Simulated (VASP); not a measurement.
**A VASP study of NbP (PBEsol): structure first, properties next**

Wanted: the relaxed cell of NbP and its properties. The steps: relaxing cell and atoms (PBEsol), second relaxation, density, ELF and potential (PBEsol), bands along the symmetry lines (PBEsol), density of states (PBEsol), volume scan with PBEsol, fit for PBEsol and electric field gradients (PBEsol). The start is a computed cell from the Materials Project.

Method: PBEsol; plane waves and PAW (Nb_sv, P), in VASP 6.6.1.

## (1) Set-up

Before any relaxation, the start is as follows. The structure is tetragonal, space group I4_1md (No. 109). Conventional cell: a = 3.350 Å, b = 3.350 Å, c = 11.480 Å, α = 90.00°, β = 90.00°, γ = 90.00°. Nb has 6 P at 2.55 Å nearest. P has 6 Nb at 2.55 Å nearest. Farther neighbours are not listed.

As a file:

```cif
data_structure
_symmetry_space_group_name_H-M 'I4_1md'
_symmetry_Int_Tables_number 109
_cell_length_a 3.3498
_cell_length_b 3.3498
_cell_length_c 11.4802
_cell_angle_alpha 90.000
_cell_angle_beta 90.000
_cell_angle_gamma 90.000
_cell_volume 128.82
loop_
_atom_site_label
_atom_site_type_symbol
_atom_site_symmetry_multiplicity
_atom_site_Wyckoff_symbol
_atom_site_fract_x
_atom_site_fract_y
_atom_site_fract_z
_atom_site_occupancy
Nb1 Nb 4 a 0.50000 0.50000 0.99988 1
P1 P 4 a 0.00000 0.00000 0.08275 1
```

## (2) Relaxing cell and atoms (PBEsol)

Properties are meant for the cell that this level of theory prefers, so cell and atoms are relaxed first (ISIF = 3) until forces and stress are small; EDIFFG sets the threshold. PBEsol restores the gradient expansion of exchange and is tuned for the cells of solids.

The input, INCAR:

```
SYSTEM = NbP
PREC = Accurate
ENCUT = 400
EDIFF = 1E-06
NELM = 100
ISMEAR = 0
SIGMA = 0.05
LREAL = .FALSE.
ALGO = Normal
GGA = PS
NBANDS = 24
LORBIT = 11
LWAVE = .FALSE.
LCHARG = .FALSE.
KPAR = 4
IBRION = 2
NSW = 60
ISIF = 3
EDIFFG = -0.01
```

The input, POSCAR:

```
NbP
1.0
   -1.6749232544      1.6749232544      5.7401081759
    1.6749232544     -1.6749232544      5.7401081759
    1.6749232544      1.6749232544     -5.7401081759
Nb P
2 2
Direct
    0.7498808000      0.7498808000      0.0000000000
    0.4998808000      0.9998808000      0.5000000000
    0.3327477700      0.3327477700      0.0000000000
    0.0827477800      0.5827477800      0.5000000000
```

The input, KPOINTS:

```
Automatic mesh
0
Gamma
9 9 9
0 0 0
```

Potentials, in the order of the species: Nb_sv and P (PBE family, release 64).

Command:

```bash
$ mpirun -np 4 vasp_std
```

What it wrote:

```text
[banner, memory and clock lines left out]
running    4 mpi-ranks, on    1 nodes
 distrk:  each k-point on    1 cores,    4 groups
 distr:  one band on    1 cores,    1 groups

 POSCAR found type information on POSCAR NbP
 POSCAR found :  2 types and       4 ions
|                                                                             |
|               ----> ADVICE to this user running VASP <----                  |
|                                                                             |
|     You enforced a specific xc type in the INCAR file but a different       |
|     [... a line on the potential file left out ...]
|     I HOPE YOU KNOW WHAT YOU ARE DOING!                                     |
|                                                                             |

 LDA part: xc-table for (Slater+PW92), standard interpolation
 POSCAR, INCAR and KPOINTS ok, starting setup
 FFT: planning ... GRIDC
 FFT: planning ... GRID_SOFT
 FFT: planning ... GRID
 WAVECAR not read
 entering main loop
       N       E                     dE             d eps       ncg     rms          rms(c)
DAV:   1     0.284099852295E+03    0.28410E+03   -0.17089E+04  3616   0.123E+03
DAV:   2    -0.156562450688E+02   -0.29976E+03   -0.29327E+03  4432   0.454E+02
DAV:   3    -0.390900732387E+02   -0.23434E+02   -0.23176E+02  6744   0.934E+01
DAV:   4    -0.401796177758E+02   -0.10895E+01   -0.10870E+01  5216   0.181E+01
DAV:   5    -0.402297982818E+02   -0.50181E-01   -0.50170E-01  6088   0.402E+00    0.132E+01
DAV:   6    -0.378061335826E+02    0.24237E+01   -0.10861E+01  5400   0.207E+01    0.470E+00
DAV:   7    -0.377962429930E+02    0.98906E-02   -0.65001E-01  5904   0.423E+00    0.288E+00
DAV:   8    -0.377831061729E+02    0.13137E-01   -0.68883E-02  5120   0.168E+00    0.441E-01
DAV:   9    -0.377831664631E+02   -0.60290E-04   -0.90153E-03  6296   0.563E-01    0.296E-01
DAV:  10    -0.377833113892E+02   -0.14493E-03   -0.15829E-03  4752   0.389E-01    0.600E-02
DAV:  11    -0.377832825887E+02    0.28801E-04   -0.12689E-04  4952   0.884E-02    0.223E-02
DAV:  12    -0.377832809761E+02    0.16126E-05   -0.86181E-06  5280   0.268E-02    0.459E-03
DAV:  13    -0.377832806135E+02    0.36264E-06   -0.30922E-07  3544   0.503E-03
   1 F= -.37783281E+02 E0= -.37782753E+02  d E =-.377833E+02
 curvature:   0.00 expect dE= 0.000E+00 dE for cont linesearch  0.000E+00
 trial: gam= 0.00000 g(F)=  0.187E-04 g(S)=  0.270E+00 ort = 0.000E+00 (trialstep = 0.100E+01)
 search vector abs. value=  0.270E+00
 bond charge predicted
       N       E                     dE             d eps       ncg     rms          rms(c)
DAV:   1    -0.400884956817E+02   -0.23052E+01   -0.88352E+01  3896   0.103E+02    0.137E+01
DAV:   2    -0.380904168250E+02    0.19981E+01   -0.81096E+00  4640   0.285E+01    0.503E+00
DAV:   3    -0.375998265962E+02    0.49059E+00   -0.22218E+00  6688   0.118E+01    0.242E+00
DAV:   4    -0.376266680334E+02   -0.26841E-01   -0.40754E-01  6032   0.345E+00    0.758E-01
DAV:   5    -0.376350673348E+02   -0.83993E-02   -0.91737E-02  7192   0.222E+00    0.876E-01
DAV:   6    -0.376559760321E+02   -0.20909E-01   -0.62644E-02  6856   0.172E+00    0.233E-01
DAV:   7    -0.376549452348E+02    0.10308E-02   -0.76733E-03  5808   0.612E-01    0.749E-02
DAV:   8    -0.376548541350E+02    0.91100E-04   -0.87919E-04  6752   0.207E-01    0.378E-02
DAV:   9    -0.376548534060E+02    0.72907E-06   -0.53457E-05  5360   0.389E-02    0.275E-02
DAV:  10    -0.376548512112E+02    0.21948E-05   -0.85047E-06  5376   0.271E-02    0.614E-03
DAV:  11    -0.376548503616E+02    0.84958E-06   -0.15092E-06  3224   0.106E-02
   2 F= -.37654850E+02 E0= -.37654267E+02  d E =0.128430E+00
[...]
3 F= -.37832476E+02 E0= -.37831893E+02  d E =-.491951E-01
[...]
4 F= -.37832498E+02 E0= -.37831914E+02  d E =-.492171E-01
[...]
5 F= -.37833523E+02 E0= -.37832953E+02  d E =-.102550E-02
[...]
6 F= -.37833642E+02 E0= -.37833103E+02  d E =-.114390E-02
 curvature:  -0.65 expect dE=-0.231E-03 dE for cont linesearch -0.671E-07
 trial: gam= 0.20642 g(F)=  0.334E-03 g(S)=  0.196E-04 ort =-0.135E-04 (trialstep = 0.952E+00)
 search vector abs. value=  0.424E-03
 bond charge predicted
       N       E                     dE             d eps       ncg     rms          rms(c)
DAV:   1    -0.378335417970E+02    0.99773E-04   -0.38547E-02  3712   0.185E+00    0.518E-02
DAV:   2    -0.378337877708E+02   -0.24597E-03   -0.29344E-03  4856   0.451E-01    0.245E-02
DAV:   3    -0.378337881904E+02   -0.41963E-06   -0.71902E-05  5624   0.677E-02    0.152E-02
DAV:   4    -0.378337854585E+02    0.27319E-05   -0.82310E-06  5184   0.288E-02    0.271E-03
DAV:   5    -0.378337855162E+02   -0.57630E-07   -0.16090E-06  3624   0.892E-03
   7 F= -.37833786E+02 E0= -.37833268E+02  d E =-.143947E-03
 trial-energy change:   -0.000144  1 .order   -0.000144   -0.000334    0.000047
 step:   0.8340(harm=  0.8340)  dis= 0.00185  next Energy=   -37.833788 (dE=-0.146E-03)
 reached required accuracy - stopping structural energy minimisation
```

Elapsed: 2.4 min, on 4 MPI ranks of AMD EPYC 9R45, shared host; peak memory 1.1 GiB.

Lines that name or quote the potential files are left out of all logs, and their timing lines are given in words.

From OUTCAR (step 2):

```text
ion  position               nearest neighbor table
   1  0.750  0.750  0.000-   4 2.55   4 2.55   3 2.55   3 2.55   3 2.55   3 2.55
   2  0.500  1.000  0.500-   3 2.55   3 2.55   4 2.55   4 2.55   4 2.55   4 2.55
   3  0.333  0.333  0.000-   2 2.55   2 2.55   1 2.55   1 2.55   1 2.55   1 2.55
   4  0.083  0.583  0.500-   1 2.55   1 2.55   2 2.55   2 2.55   2 2.55   2 2.55

  LATTYP: Found a body centered tetragonal cell.
 ALAT       =     3.3498465088
 C/A-ratio  =     3.4270872775

 Subroutine GETGRP returns: Found  8 space group operations
 (whereof  4 operations were pure point group operations)

The static configuration has the point symmetry C_2v.
 The point group associated with its full space group is C_4v.

 Found     75 irreducible k-points:

   k-points           NKPTS =     75   k-points in BZ     NKDIM =     75   number of bands    NBANDS=     24

   dimension x,y,z NGX =    42 NGY =   42 NGZ =   42
   dimension x,y,z NGXF=    84 NGYF=   84 NGZF=   84

   ENCUT  =  400.0 eV  29.40 Ry    5.42 a.u.  10.13 10.13 10.13*2*pi/ulx,y,z

   NELECT =      36.0000    total number of electrons

 k-points in reciprocal lattice and weights: Automatic mesh
   0.00000000  0.00000000  0.00000000       0.001
   0.11111111  0.00000000 -0.00000000       0.011
   0.22222222 -0.00000000  0.00000000       0.011
   0.33333333 -0.00000000  0.00000000       0.011
   0.44444444 -0.00000000  0.00000000       0.011
   0.11111111  0.11111111 -0.00000000       0.011
   0.22222222  0.11111111  0.00000000       0.022
   0.33333333  0.11111111  0.00000000       0.022
   0.44444444  0.11111111  0.00000000       0.022
[...]
-0.44444444  0.44444444  0.44444444       0.005
  -0.44444444 -0.44444444  0.44444444       0.003

 average (electrostatic) potential at core
       1 -77.3737       2 -77.3737       3 -77.3512       4 -77.3512

 E-fermi :  10.9780

 k-point     1 :       0.0000    0.0000    0.0000
  band No.  band energies     occupation
    ...
     14       8.6641      2.00000
     15       8.7025      2.00000
     16       9.1774      2.00000
     17       9.5773      2.00000
     18       9.5773      2.00000
     19      11.7712      0.00000
     20      12.6095      0.00000
     21      13.7485      0.00000
     22      14.2179      0.00000
     23      14.2179      0.00000
    ...

 k-point     2 :       0.1111    0.0000   -0.0000
  band No.  band energies     occupation
    ...
     14       8.5286      2.00000
     15       8.8543      2.00000
     16       9.0818      2.00000
     17       9.5041      2.00000
     18       9.7374      2.00000
     19      11.5671      0.00000
     20      12.2954      0.00000
     21      13.3783      0.00000
     22      14.0307      0.00000
     23      14.4459      0.00000
    ...

 k-point     3 :       0.2222   -0.0000    0.0000
  band No.  band energies     occupation
    ...
     14       8.2177      2.00000
     15       9.0826      2.00000
     16       9.1867      2.00000
     17       9.2080      2.00000
     18      10.2252      2.00000
     19      11.2865      0.00000
     20      12.0775      0.00000
     21      12.7093      0.00000
     22      13.6314      0.00000
     23      14.3006      0.00000
    ...

  Total       -0.0091171     -0.0091171     -0.0103220      0.0000000      0.0000000      0.0000000
  in kB       -0.2351497     -0.2351497     -0.2662273      0.0000000      0.0000000      0.0000000
  external PRESSURE =      -0.2455089 kB  Pullay stress =       0.0000000 kB

  energy-cutoff  :      400.00
  volume of cell :       62.12
      direct lattice vectors                 reciprocal lattice vectors
    -1.659047703  1.659047703  5.642143149     0.000000000  0.301377712  0.088618808
     1.659047703 -1.659047703  5.642143149     0.301377712  0.000000000  0.088618808
     1.659047703  1.659047703 -5.642143149     0.301377712  0.301377712  0.000000000

 POSITION                                       TOTAL-FORCE (eV/Angst)
 -----------------------------------------------------------------------------------
      0.00000      0.00000      8.46541        -0.000000     -0.000000     -0.005603
     -0.00000      1.65905      0.00219         0.000000      0.000000     -0.005603
      1.65905      1.65905     -1.89086         0.000000     -0.000000      0.005603
      1.65905      0.00000      0.93021        -0.000000      0.000000      0.005603
 -----------------------------------------------------------------------------------
    total drift:                                0.000000      0.000000     -0.001062

  FREE ENERGIE OF THE ION-ELECTRON SYSTEM (eV)
  ---------------------------------------------------
  free  energy   TOTEN  =       -37.8337855162 eV

  energy  without entropy=      -37.8327502812  energy(sigma->0) =      -37.83326790

 reached required accuracy - stopping structural energy minimisation

 total charge
# of ion       s       p       d       tot
------------------------------------------
    1        2.160   6.036   2.511  10.707
    2        2.160   6.036   2.511  10.707
    3        1.019   1.536   0.000   2.555
    4        1.019   1.536   0.000   2.555
--------------------------------------------------
tot          6.358  15.143   5.023  26.524

[... 3 further parts left out ...]
```

CONTCAR:

```
NbP
   1.00000000000000
    -1.6590477026034232    1.6590477026034232    5.6421431487632105
     1.6590477026034232   -1.6590477026034232    5.6421431487632105
     1.6590477026034232    1.6590477026034232   -5.6421431487632105
  Nb              P
     2     2
Direct
     0.7501942228851202    0.7501942228851202    0.0000000000000000
     0.5001942228851202    0.0001942228851200    0.5000000000000000
     0.3324343471148770    0.3324343471148770    1.0000000000000000
     0.0824343571148778    0.5824343571148778    0.5000000000000000
```

The PAW data sets were made with PBE, which is usual practice but a small mismatch for other functionals. The electron count would fill whole bands, but the bands touch or overlap. That can be a semimetal, a small gap that the functional closes or, with several bands partly filled, an ordinary metal. The run keeps the 8 symmetry operations of its start, so it cannot find a distortion of lower symmetry.

The steps of the relaxation:

| step | energy less that of the first step (eV) | largest force (eV/Å) | pressure (GPa) | volume (Å³) |
| --- | --- | --- | --- | --- |
| 1 | 0.0000 | 0.0098 | -6.80 | 64.41 |
| 2 | 0.1284 | 0.0450 | 15.41 | 58.25 |
| 3 | -0.0492 | 0.0205 | -0.16 | 62.21 |
| 4 | -0.0492 | 0.0207 | 0.01 | 62.16 |
| 5 | -0.0502 | 0.0349 | 0.00 | 62.13 |
| 6 | -0.0504 | 0.0416 | 0.01 | 62.11 |
| 7 | -0.0505 | 0.0056 | -0.02 | 62.12 |

| conventional cell, symmetrised | before | after | change |
| --- | --- | --- | --- |
| a (Å) | 3.350 | 3.318 | -0.9 % |
| b (Å) | 3.350 | 3.318 | -0.9 % |
| c (Å) | 11.480 | 11.284 | -1.7 % |
| volume (Å³/atom) | 16.10 | 15.53 | -3.6 % |

The relaxed structure:

```xyz
4
Lattice="-1.6590 1.6590 5.6421 1.6590 -1.6590 5.6421 1.6590 1.6590 -5.6421" Properties=species:S:1:pos:R:3 pbc="T T T"
Nb    0.0000    0.0000    8.4654
Nb    1.6590    0.0000    5.6443
P     0.0000    0.0000    3.7513
P     1.6590    0.0000    0.9302
```

This step gave:

```
electrons                              : 36
bands                                  : 24
irreducible k-points                   : 75
symmetry operations                    : 8
free energy (TOTEN)                    : -37.83 eV
energy at zero smearing                : -37.83 eV
Fermi energy                           : 10.98 eV
pressure                               : -0.02455 GPa
metallic, judged on the points sampled : yes
SCF cycles over all ionic steps        : 57
```

It ends with a largest force of 0.006 eV/Å and a pressure of -0.02 GPa.

## (3) Second relaxation

A relaxation keeps the plane waves of the cell it began with, so it is repeated from the new cell, on a basis made for it.

INCAR is that of step 2.

The input, POSCAR:

```
NbP
1.0
   -1.6590477026      1.6590477026      5.6421431488
    1.6590477026     -1.6590477026      5.6421431488
    1.6590477026      1.6590477026     -5.6421431488
Nb P
2 2
Direct
    0.7501942229      0.7501942229      0.0000000000
    0.5001942229      0.0001942229      0.5000000000
    0.3324343471      0.3324343471      0.0000000000
    0.0824343571      0.5824343571      0.5000000000
```

KPOINTS is that of step 2.

Command:

```bash
$ mpirun -np 4 vasp_std
```

What it wrote:

```text
[banner, memory and clock lines left out]
running    4 mpi-ranks, on    1 nodes
 distrk:  each k-point on    1 cores,    4 groups
 distr:  one band on    1 cores,    1 groups

 POSCAR found type information on POSCAR NbP
 POSCAR found :  2 types and       4 ions
 [... a notice as in an earlier step ...]

 LDA part: xc-table for (Slater+PW92), standard interpolation
 POSCAR, INCAR and KPOINTS ok, starting setup
 FFT: planning ... GRIDC
 FFT: planning ... GRID_SOFT
 FFT: planning ... GRID
 WAVECAR not read
 entering main loop
       N       E                     dE             d eps       ncg     rms          rms(c)
DAV:   1     0.288174897360E+03    0.28817E+03   -0.17157E+04  3608   0.124E+03
DAV:   2    -0.147335169718E+02   -0.30291E+03   -0.29623E+03  4312   0.460E+02
DAV:   3    -0.390083021528E+02   -0.24275E+02   -0.24004E+02  6824   0.951E+01
DAV:   4    -0.400856295789E+02   -0.10773E+01   -0.10742E+01  5104   0.179E+01
DAV:   5    -0.401435698756E+02   -0.57940E-01   -0.57926E-01  6248   0.434E+00    0.139E+01
DAV:   6    -0.378463307328E+02    0.22972E+01   -0.99665E+00  5400   0.203E+01    0.504E+00
DAV:   7    -0.378385742960E+02    0.77564E-02   -0.62352E-01  5984   0.412E+00    0.302E+00
DAV:   8    -0.378272184109E+02    0.11356E-01   -0.62131E-02  5032   0.164E+00    0.430E-01
DAV:   9    -0.378273490796E+02   -0.13067E-03   -0.90441E-03  6384   0.567E-01    0.296E-01
DAV:  10    -0.378275050988E+02   -0.15602E-03   -0.14638E-03  4680   0.379E-01    0.591E-02
DAV:  11    -0.378274765063E+02    0.28593E-04   -0.12390E-04  5176   0.811E-02    0.216E-02
DAV:  12    -0.378274747327E+02    0.17735E-05   -0.84313E-06  5160   0.283E-02    0.435E-03
DAV:  13    -0.378274744444E+02    0.28834E-06   -0.36084E-07  3552   0.509E-03
   1 F= -.37827474E+02 E0= -.37826957E+02  d E =-.378275E+02
 curvature:   0.00 expect dE= 0.000E+00 dE for cont linesearch  0.000E+00
 trial: gam= 0.00000 g(F)=  0.518E-05 g(S)=  0.157E-04 ort = 0.000E+00 (trialstep = 0.100E+01)
 search vector abs. value=  0.209E-04
 reached required accuracy - stopping structural energy minimisation
```

It took 27 s on 4 MPI ranks; peak memory 0.97 GiB.

OUTCAR, selected parts (step 3):

```text
  LATTYP: Found a body centered tetragonal cell.
 ALAT       =     3.3180954052
 C/A-ratio  =     3.4008323811

 Found     75 irreducible k-points:

   dimension x,y,z NGX =    40 NGY =   40 NGZ =   40
   dimension x,y,z NGXF=    80 NGYF=   80 NGZF=   80

   ENCUT  =  400.0 eV  29.40 Ry    5.42 a.u.   9.96  9.96  9.96*2*pi/ulx,y,z

   NELECT =      36.0000    total number of electrons

 E-fermi :  10.9784

 k-point     1 :       0.0000    0.0000    0.0000
  band No.  band energies     occupation
    ...
     14       8.6644      2.00000
     15       8.7028      2.00000
     16       9.1785      2.00000
     17       9.5776      2.00000
     18       9.5776      2.00000
     19      11.7716      0.00000
     20      12.6100      0.00000
     21      13.7496      0.00000
     22      14.2184      0.00000
     23      14.2184      0.00000
    ...

 k-point     2 :       0.1111    0.0000   -0.0000
  band No.  band energies     occupation
    ...
     14       8.5290      2.00000
     15       8.8547      2.00000
     16       9.0825      2.00000
     17       9.5044      2.00000
     18       9.7378      2.00000
     19      11.5676      0.00000
     20      12.2958      0.00000
     21      13.3787      0.00000
     22      14.0316      0.00000
     23      14.4464      0.00000
    ...

  Total       -0.0185924     -0.0185924     -0.0247850      0.0000000      0.0000000      0.0000000
  in kB       -0.4795383     -0.4795383     -0.6392596      0.0000000      0.0000000      0.0000000
  external PRESSURE =      -0.5327787 kB  Pullay stress =       0.0000000 kB

 POSITION                                       TOTAL-FORCE (eV/Angst)
 -----------------------------------------------------------------------------------
      0.00000      0.00000      8.46541        -0.000000     -0.000000     -0.005183
      0.00000      1.65905      0.00219         0.000000      0.000000     -0.005183
      0.00000      0.00000      3.75128        -0.000000     -0.000000      0.005183
      1.65905     -0.00000      0.93021        -0.000000     -0.000000      0.005183
 -----------------------------------------------------------------------------------
    total drift:                                0.000000      0.000000     -0.000177

  FREE ENERGIE OF THE ION-ELECTRON SYSTEM (eV)
  ---------------------------------------------------
  free  energy   TOTEN  =       -37.8274744444 eV

  energy  without entropy=      -37.8264392993  energy(sigma->0) =      -37.82695687

 total charge
# of ion       s       p       d       tot
------------------------------------------
    1        2.160   6.036   2.513  10.708
    2        2.160   6.036   2.513  10.708
    3        1.019   1.536   0.000   2.555
    4        1.019   1.536   0.000   2.555
--------------------------------------------------
tot          6.357  15.143   5.025  26.526

[... 5 parts as in an earlier step ...]

[... 7 further parts left out ...]
```

CONTCAR:

```
NbP
   1.00000000000000
    -1.6590477025999999    1.6590477025999999    5.6421431487999998
     1.6590477025999999   -1.6590477025999999    5.6421431487999998
     1.6590477025999999    1.6590477025999999   -5.6421431487999998
  Nb              P
     2     2
Direct
     0.7501942228999994    0.7501942228999994    0.0000000000000000
     0.5001942228999994    0.0001942228999994    0.5000000000000000
     0.3324343470999978    0.3324343470999978    0.0000000000000000
     0.0824343570999986    0.5824343570999986    0.5000000000000000
```

Little changed from the start: no atom moved by 0.005 Å and no cell edge by 0.1 %.

Numbers from this step:

```
pressure                        : -0.05328 GPa
SCF cycles over all ionic steps : 13
```

It ends with a largest force of 0.005 eV/Å and a pressure of -0.05 GPa. The volume moved by under 0.01 %: the run met its threshold at the first step.

(Continued in part 2 of 4.)

[Lines on the potential files, build, host, timing and source positions are cut from VASP's logs without a mark.]

[Logs are printed without paths, hosts, clocks, repeated set-up lines and the standing remarks that a program may print on its own settings, such as how far it seeks lower states.]

[Hosts, paths, dates, database ids (printed as entryN), source tags and the programs' standing remarks are cut or masked in the printed files.]

[A measured line is paired with the nearest computed mode of its activity, which favours agreement.]

[In band tables of VASP the shares of atoms and orbitals are scaled to a sum of 1 inside the atoms' spheres.]
